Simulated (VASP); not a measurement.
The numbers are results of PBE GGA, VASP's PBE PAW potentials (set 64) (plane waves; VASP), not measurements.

A VASP calculation is set up with these files.

**INCAR**
```
NELM = 100   ! most electronic steps
SIGMA = 0.1
LWAVE = .False.
ISMEAR = 1   ! Methfessel-Paxton
LMAXMIX = 4   ! l cut-off of mixed one-centre charges
LASPH = .True.   ! aspherical one-centre terms
ENCUT = 480
ALGO = Normal
ISIF = 2
LREAL = .False.
PREC = Accurate
EDIFF = 1E-7   ! SCF stop (eV)
LCHARG = .False.
GGA = PE   ! PBE
SYSTEM = Ru
```

**POSCAR**
```
Ru
1
    1.3595950304    -2.3548878277     0.0000000000
    1.3595950304     2.3548878277     0.0000000000
    0.0000000000     0.0000000000     4.2855853732
Ru
2
Direct
  0.3333330000   0.6666670000   0.2383329824
  0.6666670000   0.3333330000   0.7500000000
```

File KPOINTS:
```
Automatic mesh
0
Gamma
14 14 8
0 0 0
```

POTCAR, in this order: Ru_pv (PBE.64 set). Program: vasp_std.

Question: What will the output report for the number of irreducible k-points (NKPTS), number of bands (NBANDS), largest plane-wave count, number of space-group operations, FFT grid (NGX, NGY, NGZ)?

Answer: 
```
Property                                       Value
--------------------------------------  ------------
number of irreducible k-points (NKPTS)           168
number of bands (NBANDS)                          18
largest plane-wave count                         677
number of space-group operations                  12
FFT grid (NGX, NGY, NGZ)                20 × 20 × 32
```

The compound is Ru in the hcp structure. This cell was strained or had an atom moved on purpose.
